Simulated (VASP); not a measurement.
Computed with PBE GGA with D3 dispersion (zero damping), VASP's PBE PAW potentials (set 64) (plane waves; VASP 6.6.1).

VASP ran on this input.

**POSCAR**
```
MnAs
1
    1.7751949412    -3.0747273780     0.0000000000
    1.7751949412     3.0747273780     0.0000000000
    0.0000000000     0.0000000000     5.2991164003
Mn As
2 2
Direct
  0.0000000000   0.0000000000   0.5000000000
  0.0000000000   0.0000000000   0.0000000000
  0.3333330000   0.6666670000   0.2500000000
  0.6666670000   0.3333330000   0.7500000000
```

File KPOINTS:
```
Regular mesh
0
G
  10 10 6
0 0 0
```

### INCAR
```
SYSTEM  =  MnAs
PREC  =  Accurate; ENCUT  =  520; LREAL  =  .FALSE.
LASPH  =  .TRUE.
EDIFF  =  1E-7; NELM  =  100; ALGO  =  Normal
LMAXMIX  =  4
ISMEAR  =  1; SIGMA  =  0.1
GGA  =  PE; IVDW  =  11
MAGMOM  =  2.8 2.8 -0.1 -0.1
ISPIN  =  2
IBRION  =  2; NSW  =  30; ISIF  =  4
EDIFFG  =  -0.01
LWAVE  =  .FALSE.; LCHARG  =  .FALSE.; LORBIT  =  10
```

POTCAR, in this order: Mn_pv As (PBE.64 set). Program: vasp_std.

Output

File OUTCAR:
```
 ion  position               nearest neighbor table
   1  0.000  0.000  0.500-   3 2.44   4 2.44   4 2.44   3 2.44   4 2.44   3 2.44   2 2.65   2 2.65
  LATTYP: Found a hexagonal cell.
 ALAT       =     3.5503894897
 C/A-ratio  =     1.4925450900
 Subroutine PRICEL returns:
 Original cell was already a primitive cell.
 Subroutine GETGRP returns: Found 24 space group operations
The static configuration has the point symmetry D_3d.
 The point group associated with its full space group is D_6h.
The dynamic configuration has the point symmetry D_3d.
The overall configuration has the point symmetry D_3d.
 Subroutine INISYM returns: Found 24 space group operations
 Subroutine IBZKPT returns following result:
 Found     56 irreducible k-points:

 Following reciprocal coordinates:
            Coordinates               Weight
  0.000000  0.000000  0.000000      1.000000
  0.100000 -0.000000  0.000000      6.000000
  0.200000 -0.000000  0.000000      6.000000
  0.300000 -0.000000  0.000000      6.000000
  0.400000 -0.000000  0.000000      6.000000
  0.500000 -0.000000  0.000000      3.000000
  0.100000  0.100000  0.000000      6.000000
...
```

**OSZICAR**
```
       N       E                     dE             d eps       ncg     rms          rms(c)
DAV:   1     0.354661391668E+03    0.35466E+03   -0.19744E+04  5800   0.159E+03
DAV:   2    -0.955804901711E+01   -0.36422E+03   -0.35202E+03  5629   0.448E+02
DAV:   3    -0.301648436523E+02   -0.20607E+02   -0.19961E+02  6676   0.113E+02
DAV:   4    -0.306123075046E+02   -0.44746E+00   -0.44534E+00  6047   0.158E+01
DAV:   5    -0.306180021905E+02   -0.56947E-02   -0.56929E-02  6563   0.205E+00    0.194E+01
DAV:   6    -0.311695635290E+02   -0.55156E+00   -0.36677E+01  5898   0.639E+01    0.184E+01
DAV:   7    -0.281121999258E+02    0.30574E+01   -0.14721E+01  5739   0.434E+01    0.548E+00
DAV:   8    -0.281321860393E+02   -0.19986E-01   -0.83940E-01  5769   0.518E+00    0.284E+00
DAV:   9    -0.281159716013E+02    0.16214E-01   -0.10896E-01  5968   0.319E+00    0.803E-01
DAV:  10    -0.281171569948E+02   -0.11854E-02   -0.10753E-02  5833   0.732E-01    0.353E-01
DAV:  11    -0.281171154703E+02    0.41525E-04   -0.14779E-03  6260   0.348E-01    0.111E-01
DAV:  12    -0.281171286251E+02   -0.13155E-04   -0.24143E-04  6706   0.140E-01    0.339E-02
DAV:  13    -0.281171263485E+02    0.22766E-05   -0.25706E-05  5723   0.353E-02    0.173E-02
DAV:  14    -0.281171268855E+02   -0.53706E-06   -0.44829E-06  6334   0.180E-02    0.631E-03
DAV:  15    -0.281171262027E+02    0.68278E-06   -0.75743E-07  5842   0.679E-03    0.216E-03
DAV:  16    -0.281171256072E+02    0.59557E-06   -0.19172E-07  4273   0.294E-03    0.117E-03
DAV:  17    -0.281171255647E+02    0.42505E-07   -0.25534E-08  2876   0.125E-03
   1 F= -.29347928E+02 E0= -.29348359E+02  d E =-.293479E+02  mag=     4.8259
```

OUTCAR:
```
------------------------ aborting loop because EDIFF is reached ----------------------------------------
 Edisp (eV)   -1.23080
  FORCE on cell =-STRESS in cart. coord.  units (eV):
  Direction    XX          YY          ZZ          XY          YZ          ZX
  --------------------------------------------------------------------------------------
  Total       2.02265     2.02265     1.98512    -0.00000     0.00000     0.00000
  in kB      56.02032    56.02031    54.98088    -0.00000     0.00000     0.00000
  external pressure =       55.67 kB  Pullay stress =        0.00 kB
  volume of cell :       57.85
      direct lattice vectors                 reciprocal lattice vectors
     1.775194941 -3.074727378  0.000000000     0.281659207 -0.162616043  0.000000000
     1.775194941  3.074727378  0.000000000     0.281659207  0.162616043  0.000000000
     0.000000000  0.000000000  5.299116400     0.000000000  0.000000000  0.188710707
 POSITION                                       TOTAL-FORCE (eV/Angst)
 -----------------------------------------------------------------------------------
      0.00000      0.00000      2.64956         0.000000      0.000000      0.000000
      0.00000      0.00000      0.00000         0.000000      0.000000      0.000000
      1.77519      1.02491      1.32478        -0.000000      0.000000      0.000000
      1.77519     -1.02491      3.97434        -0.000000     -0.000000     -0.000000
 -----------------------------------------------------------------------------------
    total drift:                                0.000000      0.000000      0.000000
  FREE ENERGIE OF THE ION-ELECTRON SYSTEM (eV)
  ---------------------------------------------------
  free  energy   TOTEN  =       -29.3479284083 eV

  energy  without entropy=      -29.3492208601  energy(sigma->0) =      -29.34835923

 total charge

# of ion       s       p       d       tot
------------------------------------------
    1        0.316   6.316   5.214  11.845
    2        0.316   6.316   5.214  11.845
    3        1.209   1.581   0.083   2.873
    4        1.209   1.581   0.083   2.873
--------------------------------------------------
tot          3.050  15.793  10.594  29.437

 magnetization (x)

# of ion       s       p       d       tot
------------------------------------------
    1        0.027   0.025   2.411   2.463
    2        0.027   0.025   2.411   2.463
    3       -0.004  -0.094   0.006  -0.091
    4       -0.004  -0.094   0.006  -0.091
--------------------------------------------------
tot          0.047  -0.138   4.835   4.744

 reached required accuracy - stopping structural energy minimisation
```
(Selected blocks of OUTCAR.)

The compound is MnAs in the NiAs type structure. This cell is one point of a volume scan, at 0.94 of the reference volume.
